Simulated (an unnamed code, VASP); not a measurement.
# Cross-check of AlN between VASP and the unnamed code

One calculation is typed for both programs; each brings its own data sets. How far apart do they land? The cell is generated by rule, not measured, and may not be a known phase. The structure shown is the end of the unnamed-code relaxation below.

Method: plane waves, with VASP 6.6.1 beside it; r2SCAN, in the unnamed code.

The structure was built from a prototype and need not be the compound's stable phase.

## 1. Set-up

The structure is tetragonal, space group I-4m2 (No. 119). Conventional cell: a = 3.164 Å, b = 3.164 Å, c = 4.253 Å, α = 90.00°, β = 90.00°, γ = 90.00°. Nearest to Al lie 4 N at 1.91 Å. Nearest to N lie 4 Al at 1.91 Å. Farther neighbours and most contacts between anions are not listed.

Coordinates:

```
Al N
1.0
     3.16400    0.00000    0.00000
     0.00000    3.16400    0.00000
     0.00000    0.00000    4.25258
Al N
2 2
Direct
  0.00000 0.00000 0.00000
  0.50000 0.50000 0.50000
  0.50000 0.00000 0.25000
  0.00000 0.50000 0.75000
```

## 2. The unnamed code: relaxation, r2SCAN

The unnamed code runs on its default PAW (the set named soft_2) files.

This run makes the geometry at which the two programs are then compared.

input.yaml reads:

```yaml
crystal:
  lattice:
    - [3.164, 0.0, 0.0]
    - [0.0, 3.164, 0.0]
    - [0.0, 0.0, 4.3477998021]
  atoms:
    - { symbol: Al, position: [0.0, 0.0, 0.0] }
    - { symbol: "N", position: [0.5, 0.0, 0.25] }
    - { symbol: Al, position: [0.5, 0.5, 0.5] }
    - { symbol: "N", position: [0.0, 0.5, 0.75] }
kpoints:
  mp_grid: { grid: [8, 8, 6] }
scf:
  occupations: { method: fixed }
  max_iter: 120
hamiltonian:
  xc: r2scan
output: {}
relax:
  f_tol: 0.01
  max_steps: 40
  cell: { fix: [a, b, angles] }
```

The run is started by

```sh
$ dft run input.yaml --threads 4 --pin off --max-ram 16384MiB --backend cpu --events-out ev --progress --plain --runs-dir out
```

Numbers of over 12 decimals in the logs are rounded to 6 here.

The log of the run:

```text
Engine: dft, aarch64-unknown-linux-gnu
Pseudopotentials: kind: paw
Pseudopotential: Al, paw, valence charge 3, recommended cutoff 500 eV (meta_gga), Al.paw
Pseudopotential: N, paw, valence charge 5, recommended cutoff 500 eV (meta_gga), N.paw
Functional definition: r2SCAN
  parameter k0 = 0.174
  parameter k1 = 0.065
  parameter a1 = 4.9479
  exchange = r2scan_x(k0 = k0, k1 = k1, a1 = a1)
  correlation = r2scan_c
Crystal: 4 atoms, lattice volume = 43.525 Å³
Basis set: ecut = 500 eV, 1083 PW (Γ), exchange–correlation on 96×96×128 points (64 copies of the dense FFT grid, shifted against one another)
Bands: 12, of which v1, the nominal top of the filled ones, is band 8 counted from 1 (7 counted from 0)
Symmetry: 16 space group operations
Space group: I-4m2 (ITA 119), of the structure as read, at distance tolerance 3.5e-5 Å
k-points: 60 of 384 (time reversal used)
Non-local potential: Al, projectors of the file, l = 0: 2, l = 1: 2, l = 2: 1
Non-local potential: N, projectors of the file, l = 0: 2, l = 1: 2, l = 2: 1
PAW form: soft (Blöchl's): semilocal exchange-correlation on the pseudo side does not see the compensation charge
PAW frozen core: Al, regenerated for the run's functional (the file was generated under x = pbe(κ = 0.804, μ = 0.219515), c = pbe(β = 0.066725))
PAW frozen core: N, regenerated for the run's functional (the file was generated under x = pbe(κ = 0.804, μ = 0.219515), c = pbe(β = 0.066725))
PAW one-centre angular grid: Al, 302 points (default); XC on 160 Gauss nodes
PAW one-centre angular grid: N, 302 points (default); XC on 160 Gauss nodes
Initial density: superposition of atomic densities (neutral atoms: chi_scale 0, normalization atom), corrected by the library's trained network
Initial wavefunctions: pseudopotential atomic-orbital guess
Functional: x = r2scan, c = r2scan; τ floored in thin density (d = 2e-4 eV/Å³)
SCF iter   1: F=—  HF=-1856.684632 eV  |F-HF|=—  |Δ(HF+E_count)|=         —  Δρ=6.86e-3  dr2=2.25e-2  dr2_τ=2.78e-1  ethr=1.77e-3  ⟨swp⟩=5.2  Hψ=4017  notcnv=0  defer=118
preconditioner: auto → none  [insulator: Δε(μ)=3.791 eV  Ē_g=13.912 eV  n_scr=6 (ndim 8)  ℏωp=22.5 eV  f_vac=0.000  ε∞_Penn≈3.6]
SCF iter   2: F=—  HF=-1856.816420 eV  |F-HF|=—  |Δ(HF+E_count)|=   1.32e-1  Δρ=4.57e-3  dr2=3.99e-3  dr2_τ=4.39e-4  ethr=1.41e-4  ⟨swp⟩=2.8  Hψ=1870  notcnv=0  defer=120
SCF iter   3: F=—  HF=-1856.815977 eV  |F-HF|=—  |Δ(HF+E_count)|=   4.43e-4  Δρ=1.09e-3  dr2=3.82e-4  dr2_τ=8.41e-5  ethr=2.49e-5  ⟨swp⟩=2.0  Hψ=840  notcnv=0  defer=120
SCF iter   4: F=—  HF=-1856.815915 eV  |F-HF|=—  |Δ(HF+E_count)|=   6.21e-5  Δρ=2.54e-4  dr2=3.21e-5  dr2_τ=1.71e-6  ethr=2.39e-6  ⟨swp⟩=2.1  Hψ=1221  notcnv=0  defer=120
SCF iter   5: F=—  HF=-1856.815908 eV  |F-HF|=—  |Δ(HF+E_count)|=   7.45e-6  Δρ=3.84e-5  dr2=7.01e-7  dr2_τ=8.79e-8  ethr=2.01e-7  ⟨swp⟩=2.0  Hψ=1113  notcnv=0  defer=6
SCF iter   6: F=-1856.815908 eV  HF=-1856.815908 eV  |F-HF|=3.18e-8  |Δ(HF+E_count)|=   1.42e-7  Δρ=1.34e-5  dr2=9.23e-8  dr2_τ=1.80e-9  ethr=6.25e-10  ⟨swp⟩=4.0  Hψ=2400  notcnv=0
SCF 1 converged in 6 iterations: F = -1856.815908 eV  dr2 = 9.23e-8
  greatest PAW one-centre occupation: 0.791 electrons in one spin orbital (limit 2), on the N atom at site 3 (counted from 0), in its partial waves of l = 0
relax step   1: F+E_penalty+E_count = -1856.81590766 eV  Δ(F+E_penalty+E_count) = +0.000e0 eV  max|allowed force component| = 5.551e-17 eV/Å  Δτ_max = 0.0000 Å  P = -8.272 GPa  Ω = 43.525 Å³  fix = [a, b, alpha, beta, gamma]  reactions: a -9.593, b -9.593 GPa  (6 SCF iters, dr2 threshold 1.00e-7 eV, accepted)
[...]
relax step   2: F+E_penalty+E_count = -1856.82952855 eV  Δ(F+E_penalty+E_count) = -1.362e-2 eV  max|allowed force component| = 1.752e-16 eV/Å  Δτ_max = 0.0000 Å  P = -6.095 GPa  Ω = 42.993 Å³  energy of the carried Pulay correction = +1.210e-4 eV  fix = [a, b, alpha, beta, gamma]  reactions: a -7.900, b -7.900 GPa  (5 SCF iters, dr2 threshold 4.00e-7 eV, accepted)
[...]
relax step   3: F+E_penalty+E_count = -1856.83287486 eV  Δ(F+E_penalty+E_count) = -3.346e-3 eV  max|allowed force component| = 1.936e-16 eV/Å  Δτ_max = 0.0000 Å  P = -4.299 GPa  Ω = 42.572 Å³  energy of the carried Pulay correction = +2.176e-4 eV  fix = [a, b, alpha, beta, gamma]  reactions: a -6.454, b -6.454 GPa  (5 SCF iters, dr2 threshold 4.00e-7 eV, accepted)
[...]
relax step   4: F+E_penalty+E_count = -1856.83263978 eV  Δ(F+E_penalty+E_count) = +2.351e-4 eV  max|allowed force component| = 1.908e-16 eV/Å  Δτ_max = 0.0000 Å  P = -4.294 GPa  Ω = 42.572 Å³  fix = [a, b, alpha, beta, gamma]  reactions: a -6.450, b -6.450 GPa  stress off target by 1.67e-2 GPa on what of the cell is left free  SCF on the basis re-selected at this cell (its energy is not comparable with the rows above)  (5 SCF iters)
basis re-selected at this cell: Δ(F+E_penalty+E_count) = +2.351e-4 eV, ΔP = +0.005 GPa vs the last step (what re-selecting the basis moved, of the pressure what is left beyond the Pulay correction that the steps carried, after the strain that the cell walked since its last selection, with what the two solves' SCF thresholds leave and, on support functions, any second-order correction that the steps lacked; it is no m [...]
SCF converged after 5 iterations
Free energy (F): -1856.832640 eV
Harris-Foulkes:  -1856.832640 eV  (|F-HF|=7.05e-12)
Internal energy: -1856.832640 eV  (E = F + TS)
E sigma→0 (E₀):  -1856.832640 eV
Fermi energy:    6.625927 eV
--- Per-component energies (eV) ---
  E_band       = 20.212176
  E_kinetic    = 319.008256
  E_local      = -450.338469  (includes V_loc(G=0)·N_el)
  E_nonlocal   = 108.193848
  E_hartree    = 157.369573
  E_xc         = -197.074218
  E_vxc        = -237.465946  (∫ρ·V_xc dr)
  E_paw        = -1204.622265  (= ΣΔE_a)
  E_vpaw       = -46.699264  (= ΣTr[D̂ρ^β])
  E_aug_tail   = 0.000034  (compensation charges beyond the density's cutoff)
  E_vtau       = 12.774572  (kinetic-family band-sum trace: ∫τ·v_τ [+ j·A + Jᵃ·Aᵃ] dr)
  E_ewald      = -589.190054
  E_core_change = -0.179345  (= ΣΔE_core)
  E_smearing   = -0.000000  (= −TS)
  E_closure    = 0.000000  (closes the sum)
  Σ components = -1856.832640   (vs F -1856.832640, Δ=0.00e0)
--- Forces (eV/Å), atoms counted from 1 ---
  atom   1  Al    -0.00000000     0.00000000     0.00000000
  atom   2  N      0.00000000     0.00000000    -0.00000000
  atom   3  Al    -0.00000000     0.00000000     0.00000000
  atom   4  N      0.00000000     0.00000000     0.00000000
  max |Σ_I F_I| component: 4.06e-16 eV/Å
--- Stress (GPa, compression-positive) ---
       -6.449636       0.000000       0.000000
        0.000000      -6.449636       0.000000
        0.000000       0.000000       0.016664
  P = ⅓ Tr σ = -4.2942 GPa (-42.942 kbar)
--- Relaxed structure (3 steps of the walk, 3 accepted, 1 SCFs on fresh bases) ---
  F+E_penalty+E_count = -1856.83263978 eV   max|allowed force component| = 1.908e-16 eV/Å   (the final SCF, on the basis selected at the relaxed cell)
  cell:  # Å, volume = 42.5721 Å³
    - [3.164, 0.0, 0]
    - [0.0, 3.164, 0.0]
    - [0, 0.0, 4.252581]
  atoms:
    - { symbol: Al, position: [0, 0, 0] }
    - { symbol: N, position: [0.5, 0.0, 0.25] }
    - { symbol: Al, position: [0.5, 0.5, 0.5] }
    - { symbol: N, position: [0, 0.5, 0.750000] }
```

Run time: 4.8 s. Hardware: 4 threads of Arm Neoverse V2, shared host; peak memory 0.43 GiB.

The column dr2 measures how far the density is from self-consistency, as an energy; F and HF (Harris–Foulkes) agree once it is small.

## 3. VASP: single point, r2SCAN

The same cell, functional and mesh now go to VASP, with its own data sets.

Lines of VASP's logs that name or quote its potential files are left out.

INCAR reads:

```
SYSTEM = AlN
PREC = Accurate
ENCUT = 660
EDIFF = 1E-06
NELM = 120
ISMEAR = 0
SIGMA = 0.01
LREAL = .FALSE.
ALGO = Normal
METAGGA = R2SCAN
LASPH = .TRUE.
NBANDS = 14
LORBIT = 11
LWAVE = .FALSE.
LCHARG = .FALSE.
ISIF = 2
GGA_COMPAT = .FALSE.
EFERMI = MIDGAP
LMIXTAU = .TRUE.
KPAR = 2
```

POSCAR reads:

```
AlN
1.0
    3.1640000000      0.0000000000      0.0000000000
    0.0000000000      3.1640000000      0.0000000000
    0.0000000000      0.0000000000      4.2525807271
Al N
2 2
Direct
    0.0000000000      0.0000000000      0.0000000000
    0.5000000000      0.5000000000      0.5000000000
    0.5000000000      0.0000000000      0.2500000000
    0.0000000000      0.5000000000      0.7500000000
```

KPOINTS reads:

```
Automatic mesh
0
Gamma
8 8 6
0 0 0
```

PAW data sets: Al and N (PBE family, release 64).

The run is started by

```sh
$ mpirun -np 2 vasp_std
```

The log of the run:

```text
[banner, memory and clock lines left out]
running    2 mpi-ranks, on    1 nodes
 distrk:  each k-point on    1 cores,    2 groups
 distr:  one band on    1 cores,    1 groups

 POSCAR found type information on POSCAR AlN
 POSCAR found :  2 types and       4 ions
|                                                                             |
|               ----> ADVICE to this user running VASP <----                  |
|                                                                             |
|     You enforced a specific xc type in the INCAR file but a different       |
|     [... a line on the potential file left out ...]
|     I HOPE YOU KNOW WHAT YOU ARE DOING!                                     |
|                                                                             |

 LDA part: xc-table for (None), standard interpolation
 POSCAR, INCAR and KPOINTS ok, starting setup
 FFT: planning ... GRIDC
 FFT: planning ... GRID_SOFT
 FFT: planning ... GRID
 WAVECAR not read
 entering main loop
       N       E                     dE             d eps       ncg     rms          rms(c)
DAV:   1     0.499234911225E+02    0.49923E+02   -0.86378E+03  1688   0.125E+03
DAV:   2    -0.417954441323E+02   -0.91719E+02   -0.83139E+02  2278   0.255E+02
DAV:   3    -0.468933485257E+02   -0.50979E+01   -0.50735E+01  2352   0.631E+01
DAV:   4    -0.469383610577E+02   -0.45013E-01   -0.45003E-01  1884   0.675E+00
DAV:   5    -0.469389979535E+02   -0.63690E-03   -0.63683E-03  2358   0.803E-01    0.124E+01
DAV:   6    -0.384283643402E+02    0.85106E+01   -0.11386E+01  2076   0.266E+01    0.546E+00
DAV:   7    -0.379410779366E+02    0.48729E+00   -0.10180E+00  1764   0.914E+00    0.309E+00
DAV:   8    -0.397974701634E+02   -0.18564E+01   -0.88647E-01  1956   0.101E+01    0.205E+00
DAV:   9    -0.380451008935E+02    0.17524E+01   -0.75640E-01  1698   0.100E+01    0.619E-01
DAV:  10    -0.382713396199E+02   -0.22624E+00   -0.85728E-02  1848   0.293E+00    0.560E-01
DAV:  11    -0.382759469790E+02   -0.46074E-02   -0.34339E-03  2118   0.647E-01    0.505E-01
DAV:  12    -0.382865727819E+02   -0.10626E-01   -0.16702E-03  1758   0.473E-01    0.251E-01
DAV:  13    -0.383139150906E+02   -0.27342E-01   -0.22935E-02  1716   0.154E+00    0.146E-01
DAV:  14    -0.383139324643E+02   -0.17374E-04   -0.26711E-04  2298   0.178E-01    0.171E-01
[...]
DAV:  19    -0.383141904003E+02    0.11236E-04   -0.58043E-07  1140   0.723E-03    0.315E-02
DAV:  20    -0.383141189328E+02    0.71468E-04   -0.28533E-05  1884   0.564E-02    0.464E-02
DAV:  21    -0.383140410833E+02    0.77849E-04   -0.28131E-05  1920   0.626E-02    0.902E-02
DAV:  22    -0.383142687661E+02   -0.22768E-03   -0.21840E-05  1716   0.720E-02    0.966E-02
DAV:  23    -0.383144664187E+02   -0.19765E-03   -0.10597E-04  1710   0.118E-01    0.433E-02
DAV:  24    -0.383144805094E+02   -0.14091E-04   -0.45367E-06  2106   0.287E-02    0.321E-02
DAV:  25    -0.383145046659E+02   -0.24157E-04   -0.22978E-05  1722   0.550E-02    0.161E-02
DAV:  26    -0.383145042354E+02    0.43048E-06   -0.12798E-06  1668   0.113E-02
   1 F= -.38314504E+02 E0= -.38314504E+02  d E =0.000000E+00
```

Hardware: 2 MPI ranks of Intel Xeon Platinum 8488C (Sapphire Rapids), shared host.

From OUTCAR (step 3):

```text
ion  position               nearest neighbor table
   1  0.000  0.000  0.000-   3 1.91   4 1.91   4 1.91   3 1.91   2 3.09   2 3.09   2 3.09   2 3.09
                             2 3.09   2 3.09   2 3.09   2 3.09
   2  0.500  0.500  0.500-   3 1.91   4 1.91   3 1.91   4 1.91   1 3.09   1 3.09   1 3.09   1 3.09
                             1 3.09   1 3.09   1 3.09   1 3.09
   3  0.500  0.000  0.250-   1 1.91   2 1.91   2 1.91   1 1.91
   4  0.000  0.500  0.750-   1 1.91   2 1.91   1 1.91   2 1.91

  LATTYP: Found a simple tetragonal cell.
 ALAT       =     3.1640000000
 C/A-ratio  =     1.3440520629

 Subroutine GETGRP returns: Found  8 space group operations
 (whereof  8 operations were pure point group operations)

The static configuration has the point symmetry D_2d.

 Found     60 irreducible k-points:

   k-points           NKPTS =     60   k-points in BZ     NKDIM =     60   number of bands    NBANDS=     14

   dimension x,y,z NGX =    28 NGY =   28 NGZ =   36
   dimension x,y,z NGXF=    56 NGYF=   56 NGZF=   72

   ENCUT  =  660.0 eV  48.51 Ry    6.96 a.u.   6.63  6.63  8.91*2*pi/ulx,y,z

   NELECT =      16.0000    total number of electrons

 k-points in reciprocal lattice and weights: Automatic mesh
   0.00000000  0.00000000  0.00000000       0.003
   0.12500000  0.00000000  0.00000000       0.010
   0.25000000  0.00000000  0.00000000       0.010
   0.37500000  0.00000000  0.00000000       0.010
   0.50000000  0.00000000  0.00000000       0.005
   0.12500000  0.12500000  0.00000000       0.010
   0.25000000  0.12500000  0.00000000       0.021
   0.37500000  0.12500000  0.00000000       0.021
   0.50000000  0.12500000  0.00000000       0.010
[...]
0.50000000  0.37500000  0.50000000       0.010
   0.50000000  0.50000000  0.50000000       0.003

 average (electrostatic) potential at core
       1 -74.8309       2 -74.8309       3 -63.0024       4 -63.0024

 E-fermi :   7.4639

 k-point     1 :       0.0000    0.0000    0.0000
  band No.  band energies     occupation
    ...
      4       3.4414      2.00000
      5       3.4414      2.00000
      6       5.4413      2.00000
      7       5.4413      2.00000
      8       5.6371      2.00000
      9       9.2907      0.00000
     10      10.1858      0.00000
     11      14.2990      0.00000
     12      18.7589      0.00000
     13      18.8380      0.00000
    ...

 k-point     2 :       0.1250    0.0000    0.0000
  band No.  band energies     occupation
    ...
      4       2.8587      2.00000
      5       3.5497      2.00000
      6       4.7165      2.00000
      7       5.4237      2.00000
      8       5.4664      2.00000
      9       9.8655      0.00000
     10      10.8615      0.00000
     11      14.8377      0.00000
     12      18.4770      0.00000
     13      18.9156      0.00000
    ...

 k-point     3 :       0.2500    0.0000    0.0000
  band No.  band energies     occupation
    ...
      4       1.8786      2.00000
      5       3.3338      2.00000
      6       3.8537      2.00000
      7       4.9613      2.00000
      8       5.3397      2.00000
      9      11.0341      0.00000
     10      12.1485      0.00000
     11      15.8872      0.00000
     12      17.6958      0.00000
     13      18.4091      0.00000
    ...

  Total       -1.8116180     -1.8116180     -0.0831037      0.0000000      0.0000000      0.0000000
  in kB      -68.1791685    -68.1791685     -3.1275587      0.0000000      0.0000000      0.0000000
  external PRESSURE =     -46.4952986 kB  Pullay stress =       0.0000000 kB

  energy-cutoff  :      660.00
  volume of cell :       42.57
      direct lattice vectors                 reciprocal lattice vectors
     3.164000000  0.000000000  0.000000000     0.316055626  0.000000000  0.000000000
     0.000000000  3.164000000  0.000000000     0.000000000  0.316055626  0.000000000
     0.000000000  0.000000000  4.252580727     0.000000000  0.000000000  0.235151327

 POSITION                                       TOTAL-FORCE (eV/Angst)
 -----------------------------------------------------------------------------------
      0.00000      0.00000      0.00000        -0.000000      0.000000      0.000000
      1.58200      1.58200      2.12629        -0.000000      0.000000      0.000000
      1.58200      0.00000      1.06315        -0.000000     -0.000000     -0.000000
      0.00000      1.58200      3.18944         0.000000      0.000000     -0.000000
 -----------------------------------------------------------------------------------
    total drift:                               -0.000000     -0.000000      0.000000

  FREE ENERGIE OF THE ION-ELECTRON SYSTEM (eV)
  ---------------------------------------------------
  free  energy   TOTEN  =       -38.3145042354 eV

  energy  without entropy=      -38.3145042354  energy(sigma->0) =      -38.31450424

 total charge
# of ion       s       p       d       tot
------------------------------------------
    1        0.365   0.441   0.000   0.806
    2        0.365   0.441   0.000   0.806
    3        1.226   2.644   0.000   3.870
    4        1.226   2.644   0.000   3.870
--------------------------------------------------
tot          3.182   6.170   0.000   9.352

[... 3 further parts left out ...]
```

The run ends at a pressure of -4.65 GPa.

## 4. Differences

Known differences besides the potentials themselves: VASP keeps PBE cores, the unnamed code makes them for the functional; fixed occupations in the unnamed code, narrow Gaussian smearing in VASP; the cutoff is 500 eV in the unnamed code and 660 eV in VASP; the unnamed code's pressure holds a Pulay correction, VASP's none. Total energies have different zeros and are not compared.

The two programs side by side:

```
              quantity  unnamed  VASP  difference
        pressure (GPa)   -4.29  -4.65       +0.36
gap on the k mesh (eV)   3.660  3.654      +0.007
```

A gap on the mesh is an upper bound, since the band edges may lie between its points.

## 5. Results

```json
{
 "difference in gap on the k mesh (single point, r2SCAN)": "0.0068 eV"
}
```

What this shows: The difference in gap on the k mesh is 0.0068 eV (single point, r2SCAN), within the 0.08 eV picked in this series as the mark of a large difference. How closely two codes agree says nothing of how well the functional describes the real material.

[Lines on the potential files, build, host, timing and source positions are cut from VASP's logs without a mark.]

[Logs are printed without paths, hosts, clocks, repeated set-up lines and the standing remarks that a program may print on its own settings, such as how far it seeks lower states.]

[Hosts, paths, dates, database ids (printed as entryN), source tags and the programs' standing remarks are cut or masked in the printed files.]

[VASP runs that did not converge can be left out without a line of their own.]
